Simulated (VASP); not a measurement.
# In3GaAs4 (an interface model) in VASP: further runs

The runs below take In3GaAs4 (an interface model) through single point, with PBEsol+D3(BJ), PBEsol.

All numbers are computed with VASP 6.6.1; they aren't measurements. Logs are shortened: lines on timing, memory, paths and dates and some standing lists are left out, and cuts for length are marked.

## Step 1: The cell of the first run

The cell holds layers of an interface, 8 atoms: a = 4.304 Å, b = 4.304 Å, c = 11.801 Å, α = 90.00°, β = 90.00°, γ = 90.00°.

## Step 2: Single point, PBEsol+D3(BJ)

File INCAR:

```
SYSTEM = In3GaAs4
ALGO = Normal ; EDIFF = 1E-6
ENCUT = 400 ; GGA = PS
GGA_COMPAT = .FALSE. ; ISIF = 2
ISMEAR = -1 ; IVDW = 12
LASPH = .TRUE. ; LCHARG = .FALSE.
LREAL = .FALSE. ; LWAVE = .FALSE.
NBANDS = 46 ; NELM = 120
PREC = Accurate ; SIGMA = 0.05
```

File KPOINTS:

```
k-points
0
G
  4 4 1
  0 0 0
```

File POSCAR:

```
In3GaAs4
1.0
    3.0436690000      3.0436690000      0.0000000000
   -3.0436690000      3.0436690000      0.0000000000
    0.0000000000      0.0000000000     11.8007550000
Ga In As
1 3 4
Direct
    0.9897860000      0.9985070000      0.9977450000
    0.0076820000      0.0047140000      0.4795550000
    0.4958850000      0.5146180000      0.2272210000
    0.5059850000      0.5064100000      0.7426990000
    0.4977400000      0.9792310000      0.1193090000
    0.4903250000      0.9933560000      0.6155880000
    0.9948480000      0.4994950000      0.3603960000
    0.9952680000      0.4782180000      0.8686380000
```

Potentials or basis: VASP PAW PBE potentials, release 64 (Ga_d, In_d, As).

The run is started by

```console
$ cat potpaw_PBE.64/Ga_d/POTCAR potpaw_PBE.64/In_d/POTCAR potpaw_PBE.64/As/POTCAR > POTCAR
$ mpirun -np 1 vasp_std > vasp.out
```

OUTCAR:

```text
SYSTEM = In3GaAs4
   EDIFF = 1E-6
   ENCUT = 400
   GGA = PS
   ISIF = 2
   ISMEAR = -1
   IVDW = 12
   LASPH = .TRUE.
   LREAL = .FALSE.
   NELM = 120
   PREC = Accurate
 IVDW          = 12

 ion  position               nearest neighbor table
   1  0.990  0.999  0.998-   5 2.56   8 2.57   5 2.62   8 2.71
   2  0.008  0.005  0.480-   7 2.55   7 2.59   6 2.63   6 2.75
   3  0.496  0.515  0.227-   5 2.37   5 2.63   7 2.66   7 2.67
   4  0.506  0.506  0.743-   6 2.58   8 2.58   8 2.66   6 2.67
   5  0.498  0.979  0.119-   3 2.37   1 2.56   1 2.62   3 2.63
   6  0.490  0.993  0.616-   4 2.58   2 2.63   4 2.67   2 2.75
   7  0.995  0.499  0.360-   2 2.55   2 2.59   3 2.66   3 2.67
   8  0.995  0.478  0.869-   1 2.57   4 2.58   4 2.66   1 2.71

  LATTYP: Found a simple tetragonal cell.
 ALAT       =     4.3043979792
 C/A-ratio  =     2.7415576016

  Lattice vectors:

 A1 = (   3.0436690000,   3.0436690000,   0.0000000000)
 A2 = (  -3.0436690000,   3.0436690000,   0.0000000000)
 A3 = (   0.0000000000,   0.0000000000,  11.8007550000)

Analysis of symmetry for initial positions (statically):
=====================================================================
 Subroutine PRICEL returns:
 Original cell was already a primitive cell.

 Routine SETGRP: Setting up the symmetry group for a
 simple tetragonal supercell.

 Subroutine GETGRP returns: Found  1 space group operations
 (whereof  1 operations were pure point group operations)
 out of a pool of 16 trial point group operations.

The static configuration has the point symmetry C_1 .

Analysis of symmetry for dynamics (positions and initial velocities):
=====================================================================
 Subroutine PRICEL returns:
 Original cell was already a primitive cell.

 Routine SETGRP: Setting up the symmetry group for a
 simple tetragonal supercell.

 Subroutine GETGRP returns: Found  1 space group operations
 (whereof  1 operations were pure point group operations)
 out of a pool of 16 trial point group operations.

The dynamic configuration has the point symmetry C_1 .

 Subroutine INISYM returns: Found  1 space group operations
 (whereof  1 operations are pure point group operations),
 and found     1 'primitive' translations

----------------------------------------------------------------------------------------

                                     Primitive cell

  volume of cell :     218.6425

  direct lattice vectors                    reciprocal lattice vectors
     3.043669000  3.043669000  0.000000000     0.164275419  0.164275419  0.000000000
    -3.043669000  3.043669000  0.000000000    -0.164275419  0.164275419  0.000000000
     0.000000000  0.000000000 11.800755000     0.000000000  0.000000000  0.084740341

  length of vectors
     4.304397979  4.304397979 11.800755000     0.232320525  0.232320525  0.084740341

  position of ions in fractional coordinates (direct lattice)
     0.989786000  0.998507000  0.997745000
     0.007682000  0.004714000  0.479555000
     0.495885000  0.514618000  0.227221000
     0.505985000  0.506410000  0.742699000
     0.497740000  0.979231000  0.119309000
     0.490325000  0.993356000  0.615588000
     0.994848000  0.499495000  0.360396000
     0.995268000  0.478218000  0.868638000

  ion indices of the primitive-cell ions
   primitive index   ion index
                 1           1
                 2           2
                 3           3
                 4           4
                 5           5
                 6           6
                 7           7
                 8           8

----------------------------------------------------------------------------------------

 KPOINTS: k-points

Automatic generation of k-mesh.
 Grid dimensions read from file:
 generate k-points for:    4    4    1

 Generating k-lattice:

  Cartesian coordinates                     Fractional coordinates (reciprocal lattice)
     0.041068855  0.041068855  0.000000000     0.250000000  0.000000000  0.000000000
    -0.041068855  0.041068855  0.000000000     0.000000000  0.250000000  0.000000000
     0.000000000  0.000000000  0.084740341     0.000000000  0.000000000  1.000000000

  Length of vectors
     0.058080131  0.058080131  0.084740341

  Shift w.r.t. Gamma in fractional coordinates (k-lattice)
     0.000000000  0.000000000  0.000000000

 Subroutine IBZKPT returns following result:
 ===========================================

 Found     10 irreducible k-points:

 Following reciprocal coordinates:
            Coordinates               Weight
  0.000000  0.000000  0.000000      1.000000
  0.250000  0.000000  0.000000      2.000000
  0.000000  0.250000  0.000000      2.000000
  0.500000  0.000000  0.000000      1.000000
  0.000000  0.500000  0.000000      1.000000
  0.250000  0.250000  0.000000      2.000000
 -0.250000  0.250000  0.000000      2.000000
  0.500000  0.250000  0.000000      2.000000
 -0.250000  0.500000  0.000000      2.000000
  0.500000  0.500000  0.000000      1.000000
   k-points           NKPTS =     10   k-points in BZ     NKDIM =     10   number of bands    NBANDS=     46
   number of dos      NEDOS =    301   number of ions     NIONS =      8
   total plane-waves  NPLWV =  62720
   dimension x,y,z NGX =    28 NGY =   28 NGZ =   80
   dimension x,y,z NGXF=    56 NGYF=   56 NGZF=  160
   ions per type =               1   3   4
   NGX,Y,Z   is equivalent  to a cutoff of  10.81, 10.81, 11.27 a.u.
   NGXF,Y,Z  is equivalent  to a cutoff of  21.63, 21.63, 22.54 a.u.
 SYSTEM =  In3GaAs4
   PREC   = accura    normal or accurate (medium, high low for compatibility)
   ISTART =      0    job   : 0-new  1-cont  2-samecut
   ICHARG =      2    charge: 1-file 2-atom 10-const
   ISPIN  =      1    spin polarized calculation?
   LNONCOLLINEAR =      F non collinear calculations
   LSORBIT =      F    spin-orbit coupling
   LASPH  =      T    aspherical Exc in radial PAW
   ENCUT  =  400.0 eV  29.40 Ry    5.42 a.u.   7.02  7.02 19.24*2*pi/ulx,y,z
   NELM   =    120;   NELMIN=  2; NELMDL= -5     # of ELM steps
   EDIFF  = 0.1E-05   stopping-criterion for ELM
   LREAL  =      F    real-space projection
   EDIFFG = 0.1E-04   stopping-criterion for IOM
   NSW    =      0    number of steps for IOM
   IBRION =     -1    ionic relax: 0-MD 1-quasi-New 2-CG
   NFREE  =      0    steps in history (QN), initial steepest desc. (CG)
   ISIF   =      2    stress and relaxation
   ISYM   =      2    0-nonsym 1-usesym 2-fastsym
   POTIM  = 0.5000    time-step for ionic-motion
   TEBEG  =    0.0;   TEEND  =   0.0 temperature during run
   PSTRESS=    0.0 pullay stress
   NELECT =      72.0000    total number of electrons
   NUPDOWN=      -1.0000    fix difference up-down
   EMIN   =  10.00;   EMAX   =-10.00  energy-range for DOS
   EFERMI =   0.00;   METHOD = LEGACY
   ISMEAR =    -1;   SIGMA  =   0.05  broadening in eV -4-tet -1-fermi 0-gaus
   EFERMI_NEDOS =   21; number of points for ismear=-14 and -15
   IALGO  =     38    algorithm
   IMIX   =      4    mixing-type and parameters
     AMIX     =   0.40;   BMIX     =  1.00
     AMIX_MAG =   1.60;   BMIX_MAG =  1.00
  volume/ion in A,a.u.               =      27.33       184.43
  Fermi-wavevector in a.u.,A,eV,Ry     =   1.130509  2.136353 17.388942  1.278051
  Thomas-Fermi vector in A             =   2.267206
   LORBIT       =      0    0 simple, 1 ext, 2 COOP (PROOUT), +10 PAW based schemes
   GGA     = PS    functional components
   LHFCALC =     F    Hartree Fock is set to
   AEXX    =    0.0000 exact exchange contribution
   IVDW    =    12    specifies the selected vdW correction
   LEPSILON=     F    determine dielectric tensor
   LRPA    =     F    only Hartree local field effects (RPA)
 non-spin polarized calculation
  energy-cutoff  :      400.00
  volume of cell :      218.64
 maximum number of plane-waves:      3996
   NGX = 15   NGY = 15   NGZ = 39

 number of electron      71.9999997 magnetization

 Free energy of the ion-electron system (eV)
  ---------------------------------------------------
  ext. energy  EPLUGINS =         0.00000000
  ---------------------------------------------------
  free energy    TOTEN  =       -33.64086331 eV

  energy without entropy =      -33.63339139  energy(sigma->0) =      -33.63712735

 E-fermi :   4.0575     XC(G=0):  -9.2346

 val. band max:        4.0021121222   @ k =   0.0000   0.0000   0.0000
 cond. band min:       4.1115726529   @ k =   0.0000   0.0000   0.0000
 fundamental gap:      0.1094605307
 Fermi energy:         4.0575248914

 k-point     1 :       0.0000    0.0000    0.0000
  band No.  band energies     occupation
      1     -10.8690      2.00000
      2     -10.7691      2.00000
      3     -10.7663      2.00000
      4     -10.7538      2.00000
      5     -10.7376      2.00000
      6     -10.7153      2.00000
[... 38 lines left out ...]
     45       7.6642      0.00000
     46       7.8916      0.00000

 k-point     2 :       0.2500    0.0000    0.0000
  band No.  band energies     occupation
      1     -10.8709      2.00000
      2     -10.7700      2.00000
      3     -10.7607      2.00000
      4     -10.7455      2.00000
      5     -10.7356      2.00000
      6     -10.7167      2.00000
[... 38 lines left out ...]
     45       8.1595      0.00000
     46       8.7915      0.00000

 k-point     3 :       0.0000    0.2500    0.0000
  band No.  band energies     occupation
      1     -10.8630      2.00000
      2     -10.7799      2.00000
      3     -10.7658      2.00000
      4     -10.7467      2.00000
      5     -10.7304      2.00000
      6     -10.7178      2.00000
[... 38 lines left out ...]
     45       8.2237      0.00000
     46       8.8399      0.00000

 k-point     4 :       0.5000    0.0000    0.0000
  band No.  band energies     occupation
      1     -10.8749      2.00000
      2     -10.7679      2.00000
      3     -10.7571      2.00000
      4     -10.7366      2.00000
      5     -10.7344      2.00000
      6     -10.7111      2.00000
[... 38 lines left out ...]
     45       8.7840      0.00000
     46       8.9858      0.00000

 k-point     5 :       0.0000    0.5000    0.0000
  band No.  band energies     occupation
      1     -10.8656      2.00000
      2     -10.7889      2.00000
      3     -10.7654      2.00000
      4     -10.7442      2.00000
      5     -10.7222      2.00000
      6     -10.7201      2.00000
[... 38 lines left out ...]
     45       8.8726      0.00000
     46       8.9952      0.00000

 k-point     6 :       0.2500    0.2500    0.0000
  band No.  band energies     occupation
      1     -10.8720      2.00000
      2     -10.7808      2.00000
      3     -10.7560      2.00000
      4     -10.7391      2.00000
      5     -10.7295      2.00000
      6     -10.7167      2.00000
[... 38 lines left out ...]
     45       8.8828      0.00000
     46       8.9975      0.00000

 k-point     7 :      -0.2500    0.2500    0.0000
  band No.  band energies     occupation
      1     -10.8721      2.00000
      2     -10.7810      2.00000
      3     -10.7556      2.00000
      4     -10.7392      2.00000
      5     -10.7296      2.00000
      6     -10.7168      2.00000
[... 38 lines left out ...]
     45       8.9137      0.00000
     46       9.0079      0.00000

 k-point     8 :       0.5000    0.2500    0.0000
  band No.  band energies     occupation
      1     -10.8814      2.00000
      2     -10.7811      2.00000
      3     -10.7468      2.00000
      4     -10.7337      2.00000
      5     -10.7307      2.00000
      6     -10.7065      2.00000
[... 38 lines left out ...]
     45       9.2733      0.00000
     46       9.3486      0.00000

 k-point     9 :      -0.2500    0.5000    0.0000
  band No.  band energies     occupation
      1     -10.8801      2.00000
      2     -10.7903      2.00000
      3     -10.7519      2.00000
      4     -10.7367      2.00000
      5     -10.7249      2.00000
      6     -10.7150      2.00000
[... 38 lines left out ...]
     45       9.1968      0.00000
     46       9.6989      0.00000

 k-point    10 :       0.5000    0.5000    0.0000
  band No.  band energies     occupation
      1     -10.8927      2.00000
      2     -10.7922      2.00000
      3     -10.7392      2.00000
      4     -10.7319      2.00000
      5     -10.7287      2.00000
      6     -10.7043      2.00000
[... 38 lines left out ...]
     45       9.0051      0.00000
     46       9.1707      0.00000

------------------------ aborting loop because EDIFF is reached ----------------------------------------

 Edisp (eV)   -2.40474

 E8    (eV) :    -1.6435

  FORCE on cell =-STRESS in cart. coord.  units (eV):
  Direction    XX          YY          ZZ          XY          YZ          ZX
  --------------------------------------------------------------------------------------
  -------------------------------------------------------------------------------------
  Total      -1.92332    -1.93969    -2.29351    -2.56753    -1.58078     2.76086
  in kB     -14.09378   -14.21376   -16.80648   -18.81444   -11.58372    20.23117
  external pressure =      -15.04 kB  Pullay stress =        0.00 kB

 VOLUME and BASIS-vectors are now :
 -----------------------------------------------------------------------------
  energy-cutoff  :      400.00
  volume of cell :      218.64
      direct lattice vectors                 reciprocal lattice vectors
     3.043669000  3.043669000  0.000000000     0.164275419  0.164275419  0.000000000
    -3.043669000  3.043669000  0.000000000    -0.164275419  0.164275419  0.000000000
     0.000000000  0.000000000 11.800755000     0.000000000  0.000000000  0.084740341

 POSITION                                       TOTAL-FORCE (eV/Angst)
 -----------------------------------------------------------------------------------
     -0.02654      6.05171     11.77414         0.374975     -0.166123     -0.495477
      0.00903      0.03773      5.65911        -0.099200     -0.425282      0.819300
     -0.05702      3.07564      2.68138         1.386098     -1.425166      1.748841
     -0.00129      3.08140      8.76441         0.068678     -0.554024     -0.097276
     -1.46550      4.49541      1.40794        -1.612669      1.387103     -2.187637
     -1.53106      4.51583      7.26440         0.013735      0.581431     -0.364961
      1.50769      4.54829      4.25294        -0.091502      0.136206     -0.602177
      1.57373      4.48480     10.25058        -0.040114      0.465856      1.179389
 -----------------------------------------------------------------------------------
    total drift:                               -0.000459     -0.001285     -0.001115

  FREE ENERGIE OF THE ION-ELECTRON SYSTEM (eV)
  ---------------------------------------------------
  free  energy   TOTEN  =       -36.0456038595 eV

  energy  without entropy=      -36.0381319382  energy(sigma->0) =      -36.04186790
```

Run time: 40 s. Hardware: 1 thread of Intel Xeon Platinum 8559C (Emerald Rapids), shared host; peak memory 0.27 GiB.

Results:

* Free energy: -36.0456 eV
* Pressure: -1.5 GPa
* Largest force: 3.051 eV/Å
* Band gap on the k mesh: 0.11 eV, direct
* Dispersion energy per atom: -0.301 eV

Forces in eV/Å, atoms in the order of the input:
```
Ga   0.375 -0.166 -0.495
In  -0.099 -0.425  0.819
In   1.386 -1.425  1.749
In   0.069 -0.554 -0.097
As  -1.613  1.387 -2.188
As   0.014  0.581 -0.365
As  -0.092  0.136 -0.602
As  -0.040  0.466  1.179
```

Caveat: the k points lie up to 0.53 Å⁻¹ apart; three body term missing; the PAW data sets were made with another functional, which shifts forces and pressure a little; spin-orbit coupling is left out, which moves the levels of the heavy elements.

(Continued in part 2 of 2.)
